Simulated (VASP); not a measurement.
# NbVTe4 (F-43m) in VASP: relaxation of cell and atoms with PBE

Aim: the relaxation of cell and atoms of NbVTe4 with PBE.

Program: VASP 6.6.1. These are calculated values, not measurements. Logs are shortened: lines on timing, memory, paths and dates and some standing lists are left out, and cuts for length are marked.

## (1) The structure

Symmetry: F-43m, No. 216, cubic system. The conventional cell has a = 8.916 Å, b = 8.916 Å, c = 8.916 Å, α = 90.00°, β = 90.00°, γ = 90.00°. Around Nb (site symmetry -43m) lie 12 Te at 3.70 Å and 4 V at 3.86 Å. Around V (site symmetry -43m) lie 12 Te at 3.70 Å and 4 Nb at 3.86 Å. Te (site symmetry 3m) has 6 Te at 3.15 Å as nearest neighbours.

The cell was built by a generator and needn't be a form met in nature.

## (2) Relaxation of cell and atoms, PBE, collinear spin, ferromagnetic start

Input file INCAR:

```
SYSTEM = NbVTe4
  ALGO = Fast
  EDIFF = 1E-4
  EDIFFG = -0.08
  ENCUT = 520
  GGA = PE
  IBRION = 2
  ISIF = 3
  ISMEAR = 0
  ISPIN = 2
  LASPH = .TRUE.
  LCHARG = .FALSE.
  LMAXMIX = 4
  LORBIT = 11
  LREAL = .FALSE.
  LWAVE = .FALSE.
  MAGMOM = 0 2 0 0 0 0
  NELM = 60
  NSW = 24
  PREC = Normal
  SIGMA = 0.15
```

Input file KPOINTS:

```
k-points
0
G
  3 3 3
  0 0 0
```

Input file POSCAR:

```
NbVTe4
1.0
    0.0000000000      4.4581322100      4.4581322100
    4.4581322100      0.0000000000      4.4581322100
    4.4581322100      4.4581322100      0.0000000000
Nb V Te
1 1 4
Direct
    0.2500000000      0.2500000000      0.2500000000
    0.0000000000      0.0000000000      0.0000000000
    0.6250374300      0.6250374300      0.1248877000
    0.6250374300      0.1248877000      0.6250374300
    0.1248877000      0.6250374300      0.6250374300
    0.6250374300      0.6250374300      0.6250374300
```

Potentials or basis: VASP PAW PBE potentials, release 64 (Nb_sv, V_sv, Te).

On the command line:

```console
> cat potpaw_PBE.64/Nb_sv/POTCAR potpaw_PBE.64/V_sv/POTCAR potpaw_PBE.64/Te/POTCAR > POTCAR
> mpirun -np 1 vasp_std > vasp.out
```

OUTCAR:

```text
SYSTEM = NbVTe4
   EDIFF = 1E-4
   EDIFFG = -0.08
   ENCUT = 520
   GGA = PE
   IBRION = 2
   ISIF = 3
   ISMEAR = 0
   ISPIN = 2
   LASPH = .TRUE.
   LORBIT = 11
   LREAL = .FALSE.
   NELM = 60
   NSW = 24
   PREC = Normal

 ion  position               nearest neighbor table
   1  0.250  0.250  0.250-
   2  0.000  0.000  0.000-
   3  0.625  0.625  0.125-   4 3.15   5 3.15   6 3.15   6 3.15   4 3.15   5 3.15
   4  0.625  0.125  0.625-   3 3.15   5 3.15   6 3.15   3 3.15   6 3.15   5 3.15
   5  0.125  0.625  0.625-   3 3.15   4 3.15   6 3.15   6 3.15   3 3.15   4 3.15
   6  0.625  0.625  0.625-   3 3.15   4 3.15   5 3.15   3 3.15   4 3.15   5 3.15

  LATTYP: Found a face centered cubic cell.
 ALAT       =     8.9162644200

  Lattice vectors:

 A1 = (   0.0000000000,   4.4581322100,   4.4581322100)
 A2 = (   4.4581322100,   0.0000000000,   4.4581322100)
 A3 = (   4.4581322100,   4.4581322100,   0.0000000000)

Analysis of symmetry for initial positions (statically):
=====================================================================
 Subroutine PRICEL returns:
 Original cell was already a primitive cell.

 Routine SETGRP: Setting up the symmetry group for a
 face centered cubic supercell.

 Subroutine GETGRP returns: Found 24 space group operations
 (whereof 24 operations were pure point group operations)
 out of a pool of 48 trial point group operations.

The static configuration has the point symmetry T_d .

Analysis of symmetry for dynamics (positions and initial velocities):
=====================================================================
 Subroutine PRICEL returns:
 Original cell was already a primitive cell.

 Routine SETGRP: Setting up the symmetry group for a
 face centered cubic supercell.

 Subroutine GETGRP returns: Found 24 space group operations
 (whereof 24 operations were pure point group operations)
 out of a pool of 48 trial point group operations.

The dynamic configuration has the point symmetry T_d .

Analysis of structural, dynamic, and magnetic symmetry:
=====================================================================
 Subroutine PRICEL returns:
 Original cell was already a primitive cell.

 Routine SETGRP: Setting up the symmetry group for a
 face centered cubic supercell.

 Subroutine GETGRP returns: Found 24 space group operations
 (whereof 24 operations were pure point group operations)
 out of a pool of 48 trial point group operations.

The overall configuration has the point symmetry T_d .

 Subroutine INISYM returns: Found 24 space group operations
 (whereof 24 operations are pure point group operations),
 and found     1 'primitive' translations

----------------------------------------------------------------------------------------

                                     Primitive cell

  volume of cell :     177.2102

  direct lattice vectors                    reciprocal lattice vectors
     0.000000000  4.458132210  4.458132210    -0.112154592  0.112154592  0.112154592
     4.458132210  0.000000000  4.458132210     0.112154592 -0.112154592  0.112154592
     4.458132210  4.458132210  0.000000000     0.112154592  0.112154592 -0.112154592

  length of vectors
     6.304751034  6.304751034  6.304751034     0.194257452  0.194257452  0.194257452

  position of ions in fractional coordinates (direct lattice)
     0.250000000  0.250000000  0.250000000
     0.000000000  0.000000000  0.000000000
[... 105 lines left out ...]

 number of electron      49.9999990 magnetization       1.0985202

 Free energy of the ion-electron system (eV)
  ---------------------------------------------------
  ext. energy  EPLUGINS =         0.00000000
  ---------------------------------------------------
  free energy    TOTEN  =       -24.19827839 eV

  energy without entropy =      -24.05936910  energy(sigma->0) =      -24.12882374

------------------------ aborting loop because EDIFF is reached ----------------------------------------

  FORCE on cell =-STRESS in cart. coord.  units (eV):
  Direction    XX          YY          ZZ          XY          YZ          ZX
  --------------------------------------------------------------------------------------
  -------------------------------------------------------------------------------------
  Total       -2.5187096     -2.5187096     -2.5187096      0.0000000      0.0000000      0.0000000
  in kB      -22.7719309    -22.7719309    -22.7719309      0.0000000      0.0000000      0.0000000
  external PRESSURE =     -22.7719309 kB  Pullay stress =       0.0000000 kB

 VOLUME and BASIS-vectors are now :
 -----------------------------------------------------------------------------
  energy-cutoff  :      520.00
  volume of cell :      177.21
      direct lattice vectors                 reciprocal lattice vectors
     0.000000000  4.458132210  4.458132210    -0.112154592  0.112154592  0.112154592
     4.458132210  0.000000000  4.458132210     0.112154592 -0.112154592  0.112154592
     4.458132210  4.458132210  0.000000000     0.112154592  0.112154592 -0.112154592

 POSITION                                       TOTAL-FORCE (eV/Angst)
 -----------------------------------------------------------------------------------
      2.22907      2.22907      2.22907         0.000000      0.000000      0.000000
      0.00000      0.00000      0.00000         0.000000      0.000000      0.000000
      3.34327      3.34327      5.57300         0.020799      0.020799     -0.020799
      3.34327      5.57300      3.34327         0.020799     -0.020799      0.020799
      5.57300      3.34327      3.34327        -0.020799      0.020799      0.020799
      5.57300      5.57300      5.57300        -0.020799     -0.020799     -0.020799
 -----------------------------------------------------------------------------------
    total drift:                                0.000025      0.000025      0.000025

  FREE ENERGIE OF THE ION-ELECTRON SYSTEM (eV)
  ---------------------------------------------------
  free  energy   TOTEN  =       -24.1982783883 eV

  energy  without entropy=      -24.0593690997  energy(sigma->0) =      -24.12882374

--------------------------------------- Ionic step        2  -------------------------------------------

 number of electron      50.0000038 magnetization      -0.9677618

 number of electron      50.0000046 magnetization       1.3066567

 Free energy of the ion-electron system (eV)
  ---------------------------------------------------
  ext. energy  EPLUGINS =         0.00000000
  ---------------------------------------------------
  free energy    TOTEN  =       -24.27863417 eV

  energy without entropy =      -24.15715296  energy(sigma->0) =      -24.21789356

 E-fermi :   7.4598     XC(G=0):  -9.9857

 val. band max:        7.4494890963   @ k =   0.3333   0.0000   0.0000
 cond. band min:       7.4624252752   @ k =   0.0000   0.0000   0.0000
 fundamental gap:      0.0129361789
 Fermi energy:         7.4598396849

 spin component 1

 k-point     1 :       0.0000    0.0000    0.0000
  band No.  band energies     occupation
      1     -57.4816      1.00000
      2     -47.5304      1.00000
      3     -31.3628      1.00000
      4     -31.3628      1.00000
      5     -31.3628      1.00000
      6     -23.4680      1.00000
[... 125 lines left out ...]
     30       8.6412      0.00000
     31       8.8789      0.00000
 Fermi energy:         7.4598396849

 spin component 2

 k-point     1 :       0.0000    0.0000    0.0000
  band No.  band energies     occupation
      1     -54.6732      1.00000
      2     -48.6074      1.00000
      3     -28.5739      1.00000
      4     -28.5739      1.00000
      5     -28.5739      1.00000
      6     -24.6975      1.00000
[... 125 lines left out ...]
     30       9.5114      0.00000
     31       9.6703      0.00000

------------------------ aborting loop because EDIFF is reached ----------------------------------------

  FORCE on cell =-STRESS in cart. coord.  units (eV):
  Direction    XX          YY          ZZ          XY          YZ          ZX
  --------------------------------------------------------------------------------------
  -------------------------------------------------------------------------------------
  Total        0.0448911      0.0448911      0.0448911      0.0000000      0.0000000      0.0000000
  in kB        0.4315571      0.4315571      0.4315571      0.0000000      0.0000000      0.0000000
  external PRESSURE =       0.4315571 kB  Pullay stress =       0.0000000 kB

 VOLUME and BASIS-vectors are now :
 -----------------------------------------------------------------------------
  energy-cutoff  :      520.00
  volume of cell :      166.66
      direct lattice vectors                 reciprocal lattice vectors
     0.000000000  4.367848169  4.367848169    -0.114472844  0.114472844  0.114472844
     4.367848169  0.000000000  4.367848169     0.114472844 -0.114472844  0.114472844
     4.367848169  4.367848169  0.000000000     0.114472844  0.114472844 -0.114472844

 POSITION                                       TOTAL-FORCE (eV/Angst)
 -----------------------------------------------------------------------------------
      2.18392      2.18392      2.18392        -0.000000      0.000000      0.000000
      0.00000      0.00000      0.00000        -0.000000      0.000000      0.000000
      3.27654      3.27654      5.45915         0.016656      0.016656     -0.016656
      3.27654      5.45915      3.27654         0.016656     -0.016656      0.016656
      5.45915      3.27654      3.27654        -0.016656      0.016656      0.016656
      5.45915      5.45915      5.45915        -0.016656     -0.016656     -0.016656
 -----------------------------------------------------------------------------------
    total drift:                                0.000024      0.000024      0.000024

  FREE ENERGIE OF THE ION-ELECTRON SYSTEM (eV)
  ---------------------------------------------------
  free  energy   TOTEN  =       -24.2786341678 eV

  energy  without entropy=      -24.1571529614  energy(sigma->0) =      -24.21789356

 reached required accuracy - stopping structural energy minimisation

 total charge

# of ion       s       p       d       tot
------------------------------------------
    1        2.116   5.901   2.426  10.443
    2        2.168   6.006   3.036  11.210
    3        1.458   1.775   0.077   3.309
    4        1.458   1.775   0.077   3.309
    5        1.458   1.775   0.077   3.309
    6        1.458   1.775   0.077   3.309
--------------------------------------------------
tot         10.116  19.006   5.770  34.891

 magnetization (x)

# of ion       s       p       d       tot
------------------------------------------
    1       -0.034  -0.008  -1.535  -1.578
    2        0.069   0.014   2.771   2.854
    3        0.000  -0.003   0.001  -0.001
    4        0.000  -0.003   0.001  -0.001
    5        0.000  -0.003   0.001  -0.001
    6        0.000  -0.003   0.001  -0.001
--------------------------------------------------
tot          0.036  -0.006   1.241   1.271
```

Run time: 3.5 min. Hardware: 1 thread of AMD EPYC 7R43 (Zen 3), shared host; peak memory 0.23 GiB.

What came out:

* Free energy: -24.2786 eV
* Relaxed volume: 27.78 Å³/atom
* Relaxed cell: a = 6.177 Å, b = 6.177 Å, c = 6.177 Å, α = 60.00°, β = 60.00°, γ = 60.00°
* Space group after relaxing (to 0.05 Å): F-43m (No. 216)
* Energy gained by relaxing: 13.4 meV/atom
* Ionic steps: 2
* Pressure after relaxing: 0.0 GPa
* Largest force after relaxing: 0.029 eV/Å
* Band gap on the k mesh: none (metal or under the smearing width)
* Net moment: 1.31 μB per cell
* Site moments: Nb -1.58; V +2.85; Te -0.00 μB
* Valence electrons inside the program's atomic spheres: Nb 10.44; V 11.21; Te 3.31

Forces on the atoms (eV/Å):
```
Nb   0.000  0.000  0.000
V    0.000  0.000  0.000
Te   0.017  0.017 -0.017
Te   0.017 -0.017  0.017
Te  -0.017  0.017  0.017
Te  -0.017 -0.017 -0.017
```

Step by step:
| step | energy change (eV) | largest force (eV/Å) | pressure (GPa) | volume (Å³) |
| --- | --- | --- | --- | --- |
| 1 | 0.0000 | 0.0360 | -2.28 | 177.21 |
| 2 | -0.0804 | 0.0288 | 0.04 | 166.66 |

Final structure:
```xyz
6
Lattice="0.0000 4.3678 4.3678 4.3678 0.0000 4.3678 4.3678 4.3678 0.0000" Properties=species:S:1:pos:R:3 pbc="T T T"
Nb    2.1839    2.1839    2.1839
V     0.0000    0.0000    0.0000
Te    3.2765    3.2765    5.4592
Te    3.2765    5.4592    3.2765
Te    5.4592    3.2765    3.2765
Te    5.4592    5.4592    5.4592
```

Caveat: the k mesh is coarse (spacing up to 0.41 Å⁻¹), so the values aren't converged; the relaxation stopped at a loose force limit of 0.08 eV/Å, so its end isn't a converged minimum.
